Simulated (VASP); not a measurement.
# From one sheet to two: 1T-ZrSe2 monolayer

Aim: relax 1T-ZrSe2 monolayer, place its levels against the vacuum, then find how two sheets stack and bind.

Program: VASP 6.6.1. Level of theory: PBE with D3(BJ); plane waves and PAW (Zr_sv, Se), in the first sound run; inputs show where later runs differ. Results are calculated unless marked as measured.

## 1. The structure

The cell holds 3 atoms: 1 Zr and 2 Se. Cell: a = 3.790 Å, b = 3.790 Å, c = 22.000 Å, α = 90.0°, β = 90.0°, γ = 120.0°. Vacuum lies along c.

## 2. Relaxing the monolayer

The sheet's cell relaxes in its plane with the atoms, while the vacuum is kept.

Contents of INCAR:

```
SYSTEM = ZrSe2
PREC = Normal
ENCUT = 350
EDIFF = 1E-06
NELM = 120
ISMEAR = 0
SIGMA = 0.03
LREAL = .FALSE.
ALGO = Normal
GGA = PE
IVDW = 12
NBANDS = 18
LASPH = .TRUE.
LORBIT = 11
LWAVE = .FALSE.
LCHARG = .FALSE.
KPAR = 4
IBRION = 2
NSW = 50
ISIF = 3
EDIFFG = -0.015
POTIM = 0.4
IDIPOL = 3
LDIPOL = .TRUE.
DIPOL = 0.5 0.5 0.5
LATTICE_CONSTRAINTS = .TRUE. .TRUE. .FALSE.
```

Contents of POSCAR:

```
ZrSe2
1.0
    3.7900000000      0.0000000000      0.0000000000
   -1.8950000000      3.2822362803      0.0000000000
    0.0000000000      0.0000000000     22.0000000000
Zr Se
1 2
Direct
    0.0000000000      0.0000000000      0.5000000000
    0.3333333333      0.6666666667      0.4318181818
    0.6666666667      0.3333333333      0.5681818182
```

Contents of KPOINTS:

```
Automatic mesh
0
Gamma
9 9 1
0 0 0
```

The projector-augmented-wave data sets are Zr_sv and Se (PBE family, release 64).

Run with:

```
mpirun -np 4 vasp_std
```

What it wrote:

```text
[banner, memory and clock lines left out]
running    4 mpi-ranks, on    1 nodes
 distrk:  each k-point on    1 cores,    4 groups
 distr:  one band on    1 cores,    1 groups

 POSCAR found type information on POSCAR ZrSe
 POSCAR found :  2 types and       3 ions
 LDA part: xc-table for (Slater+PW92), standard interpolation
 POSCAR, INCAR and KPOINTS ok, starting setup
 FFT: planning ... GRIDC
 FFT: planning ... GRID_SOFT
 FFT: planning ... GRID
 WAVECAR not read
 entering main loop
       N       E                     dE             d eps       ncg     rms          rms(c)
DAV:   1     0.132533226402E+03    0.13253E+03   -0.90418E+03   544   0.745E+02
DAV:   2    -0.689984095222E+01   -0.13943E+03   -0.13621E+03   590   0.193E+02
DAV:   3    -0.206574640874E+02   -0.13758E+02   -0.13718E+02   788   0.551E+01
DAV:   4    -0.211039633049E+02   -0.44650E+00   -0.44607E+00   628   0.782E+00
DAV:   5    -0.211118141232E+02   -0.78508E-02   -0.78455E-02   702   0.106E+00    0.141E+01
DAV:   6    -0.195646673028E+02    0.15471E+01   -0.53781E+00   488   0.125E+01    0.567E+00
DAV:   7    -0.195124933941E+02    0.52174E-01   -0.54381E-01   628   0.380E+00    0.218E+00
DAV:   8    -0.195126934280E+02   -0.20003E-03   -0.70530E-02   622   0.152E+00    0.405E-01
DAV:   9    -0.195111293023E+02    0.15641E-02   -0.76081E-03   572   0.574E-01    0.202E-01
DAV:  10    -0.195102610695E+02    0.86823E-03   -0.13105E-03   710   0.225E-01    0.760E-02
DAV:  11    -0.195100517142E+02    0.20936E-03   -0.92010E-05   632   0.469E-02    0.298E-02
DAV:  12    -0.195098498575E+02    0.20186E-03   -0.39860E-04   604   0.752E-02    0.276E-02
DAV:  13    -0.195102668310E+02   -0.41697E-03   -0.84840E-05   554   0.398E-02    0.163E-02
DAV:  14    -0.195104015568E+02   -0.13473E-03   -0.32957E-05   568   0.229E-02    0.999E-03
DAV:  15    -0.195106041584E+02   -0.20260E-03   -0.94548E-06   576   0.133E-02    0.254E-03
DAV:  16    -0.195106330332E+02   -0.28875E-04   -0.36935E-07   520   0.268E-03    0.221E-03
DAV:  17    -0.195106654120E+02   -0.32379E-04   -0.77661E-07   468   0.321E-03    0.511E-04
DAV:  18    -0.195106747485E+02   -0.93365E-05   -0.29748E-07   452   0.168E-03    0.339E-04
DAV:  19    -0.195106766740E+02   -0.19255E-05   -0.57309E-08   388   0.812E-04    0.240E-04
DAV:  20    -0.195106772658E+02   -0.59181E-06   -0.15622E-08   384   0.413E-04
   1 F= -.20329140E+02 E0= -.20329140E+02  d E =-.203291E+02
 curvature:   0.00 expect dE= 0.000E+00 dE for cont linesearch  0.000E+00
 trial: gam= 0.00000 g(F)=  0.531E-01 g(S)=  0.200E-01 ort = 0.000E+00 (trialstep = 0.100E+01)
 search vector abs. value=  0.731E-01
 bond charge predicted
       N       E                     dE             d eps       ncg     rms          rms(c)
DAV:   1    -0.196275475747E+02   -0.11687E+00   -0.47289E+00   436   0.155E+01    0.276E+00
DAV:   2    -0.195854111461E+02    0.42136E-01   -0.22976E-01   506   0.360E+00    0.107E+00
DAV:   3    -0.195689371187E+02    0.16474E-01   -0.53932E-02   612   0.152E+00    0.202E-01
DAV:   4    -0.195697217759E+02   -0.78466E-03   -0.46174E-03   696   0.354E-01    0.131E-01
DAV:   5    -0.195703633062E+02   -0.64153E-03   -0.17453E-03   782   0.183E-01    0.574E-02
DAV:   6    -0.195704206956E+02   -0.57389E-04   -0.12871E-04   782   0.599E-02    0.256E-02
DAV:   7    -0.195704404340E+02   -0.19738E-04   -0.15078E-05   558   0.280E-02    0.754E-03
DAV:   8    -0.195704621241E+02   -0.21690E-04   -0.24346E-06   564   0.673E-03    0.222E-03
DAV:   9    -0.195704854546E+02   -0.23330E-04   -0.16407E-06   540   0.514E-03    0.147E-03
DAV:  10    -0.195705054343E+02   -0.19980E-04   -0.16591E-06   516   0.429E-03    0.773E-04
DAV:  11    -0.195705280983E+02   -0.22664E-04   -0.34680E-06   532   0.506E-03    0.501E-04
DAV:  12    -0.195705329647E+02   -0.48663E-05   -0.27904E-07   478   0.171E-03    0.201E-04
DAV:  13    -0.195705357145E+02   -0.27499E-05   -0.12028E-07   432   0.104E-03    0.192E-04
DAV:  14    -0.195705370243E+02   -0.13097E-05   -0.65054E-08   428   0.740E-04    0.100E-04
DAV:  15    -0.195705371869E+02   -0.16259E-06   -0.63845E-09   358   0.329E-04
   2 F= -.20364636E+02 E0= -.20364636E+02  d E =-.354959E-01
[...]
3 F= -.20364637E+02 E0= -.20364637E+02  d E =-.354971E-01
[...]
4 F= -.20383845E+02 E0= -.20383845E+02  d E =-.192079E-01
[...]
5 F= -.20401126E+02 E0= -.20401126E+02  d E =-.364887E-01
 curvature:  -2.16 expect dE=-0.150E-03 dE for cont linesearch -0.101E-03
 ZBRENT: interpolating
 opt :   3.1308  next Energy=   -20.401220 (dE=-0.366E-01)
 bond charge predicted
       N       E                     dE             d eps       ncg     rms          rms(c)
DAV:   1    -0.195814285805E+02   -0.20760E-02   -0.39887E-02   452   0.146E+00    0.196E-01
DAV:   2    -0.195809286296E+02    0.49995E-03   -0.22491E-03   502   0.371E-01    0.753E-02
DAV:   3    -0.195807928559E+02    0.13577E-03   -0.35855E-04   648   0.121E-01    0.366E-02
DAV:   4    -0.195807915501E+02    0.13058E-05   -0.43414E-05   780   0.338E-02    0.224E-02
DAV:   5    -0.195807942605E+02   -0.27104E-05   -0.18984E-05   706   0.215E-02    0.557E-03
DAV:   6    -0.195807939725E+02    0.28801E-06   -0.29643E-06   608   0.992E-03
   6 F= -.20401214E+02 E0= -.20401214E+02  d E =-.365770E-01
 curvature:  -2.01 expect dE=-0.147E-05 dE for cont linesearch -0.242E-06
 trial: gam= 0.00056 g(F)=  0.471E-06 g(S)=  0.262E-06 ort = 0.598E-04 (trialstep = 0.142E+01)
 search vector abs. value=  0.809E-06
 reached required accuracy - stopping structural energy minimisation
```

The job ended after 63 s (4 MPI ranks of Intel Xeon Platinum 8259CL at 2.50GHz (Skylake/Cascade Lake), shared host; peak memory 0.83 GiB).

Lines that name or quote the potential files are left out of all logs, and their timing lines are given in words.

OUTCAR, selected parts (step 2):

```text
ion  position               nearest neighbor table
   1  0.000  0.000  0.500-   2 2.65   3 2.65   2 2.65   3 2.65   3 2.65   2 2.65
   2  0.333  0.667  0.432-   1 2.65   1 2.65   1 2.65
   3  0.667  0.333  0.568-   1 2.65   1 2.65   1 2.65

  LATTYP: Found a hexagonal cell.
 ALAT       =     3.7900000000
 C/A-ratio  =     5.8047493404

 Subroutine GETGRP returns: Found 12 space group operations
 (whereof 12 operations were pure point group operations)

The static configuration has the point symmetry D_3d.

 Found     12 irreducible k-points:

   k-points           NKPTS =     12   k-points in BZ     NKDIM =     12   number of bands    NBANDS=     18

   dimension x,y,z NGX =    18 NGY =   18 NGZ =  108
   dimension x,y,z NGXF=    36 NGYF=   36 NGZF=  216

   ENCUT  =  350.0 eV  25.72 Ry    5.07 a.u.   5.78  5.78 33.56*2*pi/ulx,y,z

   NELECT =      24.0000    total number of electrons

 k-points in reciprocal lattice and weights: Automatic mesh
   0.00000000  0.00000000  0.00000000       0.012
   0.11111111  0.00000000  0.00000000       0.074
   0.22222222  0.00000000  0.00000000       0.074
   0.33333333  0.00000000  0.00000000       0.074
   0.44444444  0.00000000  0.00000000       0.074
   0.11111111  0.11111111  0.00000000       0.074
   0.22222222  0.11111111  0.00000000       0.148
   0.33333333  0.11111111  0.00000000       0.148
   0.44444444  0.11111111  0.00000000       0.074
   0.22222222  0.22222222  0.00000000       0.074
   0.33333333  0.22222222  0.00000000       0.148
   0.33333333  0.33333333  0.00000000       0.025

 Edisp (eV)   -0.82177

 dipolmoment           0.000000      0.000000      0.000000 electrons x Angstroem

 average (electrostatic) potential at core
       1 -87.1179       2 -60.3006       3 -60.3006

 E-fermi :  -2.5462

 k-point     1 :       0.0000    0.0000    0.0000
  band No.  band energies     occupation
    ...
      8      -5.2010      2.00000
      9      -5.2010      2.00000
     10      -3.9609      2.00000
     11      -2.6946      2.00000
     12      -2.6946      2.00000
     13      -1.6022      0.00000
     14      -1.6022      0.00000
     15      -1.0938      0.00000
     16       1.7691      0.00000
     17       1.7691      0.00000
    ...

 k-point     2 :       0.1111    0.0000    0.0000
  band No.  band energies     occupation
    ...
      8      -5.5590      2.00000
      9      -5.1435      2.00000
     10      -3.6539      2.00000
     11      -3.6349      2.00000
     12      -3.1042      2.00000
     13      -1.5587      0.00000
     14      -1.1538      0.00000
     15      -0.8129      0.00000
     16       1.1349      0.00000
     17       1.6909      0.00000
    ...

 k-point     3 :       0.2222    0.0000    0.0000
  band No.  band energies     occupation
    ...
      8      -5.9892      2.00000
      9      -5.0490      2.00000
     10      -5.0178      2.00000
     11      -3.5932      2.00000
     12      -3.5267      2.00000
     13      -1.8373      0.00000
     14      -0.5805      0.00000
     15      -0.3760      0.00000
     16       0.8765      0.00000
     17       1.6667      0.00000
    ...

 Edisp (eV)   -0.82042

  Total       0.00319     0.00319    -0.11830     0.00000    -0.00000    -0.00000
  in kB       0.01907     0.01907    -0.70699     0.00000    -0.00000    -0.00000
  external pressure =       -0.22 kB  Pullay stress =        0.00 kB

  energy-cutoff  :      350.00
  volume of cell :      268.10
      direct lattice vectors                 reciprocal lattice vectors
     3.751185921  0.000000000  0.000000000     0.266582361  0.153911398  0.000000000
    -1.875592961  3.248622302  0.000000000    -0.000000000  0.307822796  0.000000000
     0.000000000  0.000000000 22.000000000     0.000000000  0.000000000  0.045454545

 POSITION                                       TOTAL-FORCE (eV/Angst)
 -----------------------------------------------------------------------------------
     -0.00000      0.00000     11.00000        -0.000000      0.000000      0.000000
     -0.00000      2.16575      9.40294         0.000000      0.000000     -0.002470
      1.87559      1.08287     12.59706         0.000000     -0.000000      0.002470
 -----------------------------------------------------------------------------------
    total drift:                                0.000000      0.000000      0.000000

  FREE ENERGIE OF THE ION-ELECTRON SYSTEM (eV)
  ---------------------------------------------------
  free  energy   TOTEN  =       -20.4012141427 eV

  energy  without entropy=      -20.4012141427  energy(sigma->0) =      -20.40121414

 reached required accuracy - stopping structural energy minimisation

 vacuum level on the upper side and lower side of the slab         2.685         2.685

 total charge
# of ion       s       p       d       tot
------------------------------------------
    1        2.169   6.010   1.460   9.639
    2        1.463   2.402   0.027   3.892
    3        1.463   2.402   0.027   3.892
--------------------------------------------------
tot          5.094  10.814   1.514  17.422

[... 3 further parts left out ...]
```

CONTCAR:

```
ZrSe2
   1.00000000000000
     3.7511859214397414    0.0000000000000000    0.0000000000000000
    -1.8755929607198707    3.2486223022437350    0.0000000000000000
     0.0000000000000000    0.0000000000000000   22.0000000000000000
  Zr              Se
     1     2
Direct
     0.0000000000000000    0.0000000000000000    0.5000000000000000
     0.3333333332999970    0.6666666667000030    0.4274063467451485
     0.6666666667000030    0.3333333332999970    0.5725936532548516
```

The gap is read on the k-mesh alone, so it is an upper bound where the band edges lie off the mesh. The run keeps the 12 symmetry operations of its start, so it cannot find a distortion of lower symmetry.

Step by step:

```tsv
step	energy less that of the first step (eV)	largest force (eV/Å)	pressure (GPa)	volume (Å³)
1	0.0000	0.8295	0.80	273.67
2	-0.0355	0.2774	-0.17	279.91
3	-0.0355	0.2823	-0.17	279.85
4	-0.0547	0.1973	-0.12	276.08
5	-0.0720	0.0130	-0.01	267.50
6	-0.0721	0.0025	-0.02	268.10
```

```tsv
cell as run	before	after	change
a (Å)	3.790	3.751	-1.0 %
b (Å)	3.790	3.751	-1.0 %
```

The atoms that moved most (Å, along periodic axes as changes of fractional coordinates times the final cell, across vacuum about the mean position):

```tsv
atom	dx	dy	dz	length
Se2	0.000	0.000	-0.097	0.097
Se3	0.000	0.000	0.097	0.097
```

The relaxed structure:

```xyz
3
Lattice="3.7512 0.0000 0.0000 -1.8756 3.2486 0.0000 0.0000 0.0000 22.0000" Properties=species:S:1:pos:R:3
Zr    0.0000    0.0000   11.0000
Se    0.0000    2.1657    9.4029
Se    1.8756    1.0829   12.5971
```

Numbers from this step:

```yaml
electronic_cycles: 67
electrons: 24
free_energy_toten: -20.40 eV
fermi_energy: -2.546 eV
metallic: no
dipole_moment: 0, 0, 0 e·Å
gap_on_the_k_mesh: 0.3841 eV
least_direct_gap_on_the_k_mesh: 1.092 eV
```

The run ended after 6 ionic steps, 0.072 eV below its first step, once forces and stress met EDIFFG = -0.015.

## 3. A second relaxation

The plane waves were chosen for the start cell, so the relaxation is repeated from its end.

Changes to INCAR since step 2:

```diff
@@ -18,3 +18,3 @@
 IBRION = 2
-NSW = 50
+NSW = 30
 ISIF = 3
```

Contents of POSCAR:

```
ZrSe2
1.0
    3.7511859214      0.0000000000      0.0000000000
   -1.8755929607      3.2486223022      0.0000000000
    0.0000000000      0.0000000000     22.0000000000
Zr Se
1 2
Direct
    0.0000000000      0.0000000000      0.5000000000
    0.3333333333      0.6666666667      0.4274063467
    0.6666666667      0.3333333333      0.5725936533
```

KPOINTS is that of step 2.

Run with:

```
mpirun -np 4 vasp_std
```

What it wrote:

```text
[... set-up lines as in an earlier step ...]
 entering main loop
       N       E                     dE             d eps       ncg     rms          rms(c)
DAV:   1     0.111904729374E+03    0.11190E+03   -0.92444E+03   592   0.743E+02
DAV:   2    -0.806542907673E+01   -0.11997E+03   -0.11811E+03   592   0.186E+02
DAV:   3    -0.210001590262E+02   -0.12935E+02   -0.12869E+02   828   0.505E+01
DAV:   4    -0.211906896946E+02   -0.19053E+00   -0.19010E+00   592   0.705E+00
DAV:   5    -0.211982765944E+02   -0.75869E-02   -0.75852E-02   704   0.102E+00    0.132E+01
DAV:   6    -0.196465563770E+02    0.15517E+01   -0.58683E+00   524   0.127E+01    0.533E+00
DAV:   7    -0.195826730001E+02    0.63883E-01   -0.59166E-01   564   0.394E+00    0.214E+00
DAV:   8    -0.195808230029E+02    0.18500E-02   -0.83551E-02   600   0.164E+00    0.477E-01
DAV:   9    -0.195791051141E+02    0.17179E-02   -0.83114E-03   614   0.667E-01    0.199E-01
DAV:  10    -0.195779744493E+02    0.11307E-02   -0.13694E-03   648   0.244E-01    0.108E-01
DAV:  11    -0.195779432397E+02    0.31210E-04   -0.53992E-05   592   0.489E-02    0.321E-02
DAV:  12    -0.195776877542E+02    0.25549E-03   -0.46593E-04   614   0.814E-02    0.239E-02
DAV:  13    -0.195780323722E+02   -0.34462E-03   -0.57337E-05   546   0.358E-02    0.109E-02
DAV:  14    -0.195782569456E+02   -0.22457E-03   -0.44855E-05   540   0.265E-02    0.107E-02
DAV:  15    -0.195784433734E+02   -0.18643E-03   -0.83162E-06   590   0.130E-02    0.325E-03
DAV:  16    -0.195784907742E+02   -0.47401E-04   -0.10795E-06   534   0.423E-03    0.345E-03
DAV:  17    -0.195785153426E+02   -0.24568E-04   -0.58286E-07   460   0.308E-03    0.438E-04
DAV:  18    -0.195785228189E+02   -0.74763E-05   -0.22273E-07   442   0.160E-03    0.365E-04
DAV:  19    -0.195785247180E+02   -0.18991E-05   -0.64515E-08   400   0.815E-04    0.274E-04
DAV:  20    -0.195785256250E+02   -0.90705E-06   -0.29429E-08   388   0.512E-04
   1 F= -.20398946E+02 E0= -.20398946E+02  d E =-.203989E+02
 curvature:   0.00 expect dE= 0.000E+00 dE for cont linesearch  0.000E+00
 trial: gam= 0.00000 g(F)=  0.710E-06 g(S)=  0.522E-06 ort = 0.000E+00 (trialstep = 0.100E+01)
 search vector abs. value=  0.123E-05
 reached required accuracy - stopping structural energy minimisation
```

Run time: 17 s. Hardware: 4 MPI ranks; peak memory 0.82 GiB.

OUTCAR, selected parts (step 3):

```text
  LATTYP: Found a hexagonal cell.
 ALAT       =     3.7511859214
 C/A-ratio  =     5.8648119451

The static configuration has the point symmetry D_3d.

 Found     12 irreducible k-points:

   ENCUT  =  350.0 eV  25.72 Ry    5.07 a.u.   5.72  5.72 33.56*2*pi/ulx,y,z

   NELECT =      24.0000    total number of electrons

 E-fermi :  -2.5468

 k-point     1 :       0.0000    0.0000    0.0000
  band No.  band energies     occupation
    ...
      8      -5.2025      2.00000
      9      -5.2025      2.00000
     10      -3.9622      2.00000
     11      -2.6960      2.00000
     12      -2.6960      2.00000
     13      -1.6037      0.00000
     14      -1.6037      0.00000
     15      -1.0951      0.00000
     16       1.7677      0.00000
     17       1.7677      0.00000
    ...

 k-point     2 :       0.1111    0.0000    0.0000
  band No.  band energies     occupation
    ...
      8      -5.5605      2.00000
      9      -5.1450      2.00000
     10      -3.6552      2.00000
     11      -3.6362      2.00000
     12      -3.1057      2.00000
     13      -1.5602      0.00000
     14      -1.1553      0.00000
     15      -0.8143      0.00000
     16       1.1333      0.00000
     17       1.6894      0.00000
    ...

 Edisp (eV)   -0.82042

  Total      -0.00451    -0.00451    -0.11711     0.00000    -0.00000     0.00000
  in kB      -0.02693    -0.02693    -0.69985     0.00000    -0.00000     0.00000
  external pressure =       -0.25 kB  Pullay stress =        0.00 kB

  energy-cutoff  :      350.00
  volume of cell :      268.10
      direct lattice vectors                 reciprocal lattice vectors
     3.751185921  0.000000000  0.000000000     0.266582361  0.153911398  0.000000000
    -1.875592961  3.248622302  0.000000000     0.000000000  0.307822796  0.000000000
     0.000000000  0.000000000 22.000000000     0.000000000  0.000000000  0.045454545

 POSITION                                       TOTAL-FORCE (eV/Angst)
 -----------------------------------------------------------------------------------
      0.00000      0.00000     11.00000        -0.000000      0.000000      0.000000
     -0.00000      2.16575      9.40294        -0.000000     -0.000000     -0.003033
      1.87559      1.08287     12.59706         0.000000      0.000000      0.003033
 -----------------------------------------------------------------------------------
    total drift:                                0.000000      0.000000      0.000000

  FREE ENERGIE OF THE ION-ELECTRON SYSTEM (eV)
  ---------------------------------------------------
  free  energy   TOTEN  =       -20.3989457951 eV

  energy  without entropy=      -20.3989457951  energy(sigma->0) =      -20.39894580

 vacuum level on the upper side and lower side of the slab         2.680         2.680

 total charge
# of ion       s       p       d       tot
------------------------------------------
    1        2.168   6.010   1.460   9.639
    2        1.463   2.402   0.027   3.891
    3        1.463   2.402   0.027   3.891
--------------------------------------------------
tot          5.094  10.813   1.514  17.422

[... 6 parts as in an earlier step ...]

[... 6 further parts left out ...]
```

CONTCAR:

```
ZrSe2
   1.00000000000000
     3.7511859213999998    0.0000000000000000    0.0000000000000000
    -1.8755929606999999    3.2486223021999998    0.0000000000000000
     0.0000000000000000    0.0000000000000000   22.0000000000000000
  Zr              Se
     1     2
Direct
     0.0000000000000000    0.0000000000000000    0.5000000000000000
     0.3333333332999970    0.6666666667000030    0.4274063467000033
     0.6666666667000030    0.3333333332999970    0.5725936532999967
```

Little changed from the start: no atom moved by 0.005 Å and no cell edge by 0.1 %.

Numbers from this step:

```
electronic cycles : 20
Fermi energy      : -2.547 eV
gap on the k-mesh : 0.3840 eV
```

The start already met the threshold, so nothing moved.

[end of part 1 of 5]

[Lines on the potential files, build, host, timing and source positions are cut from VASP's logs without a mark.]

[Logs are printed without paths, hosts, clocks, repeated set-up lines and the standing remarks that a program may print on its own settings, such as how far it seeks lower states.]

[Hosts, paths, dates, database ids (printed as entryN), source tags and the programs' standing remarks are cut or masked in the printed files.]

[Runs that stopped without an error message from VASP are left out.]

[In band tables of VASP the shares of atoms and orbitals are scaled to a sum of 1 inside the atoms' spheres.]
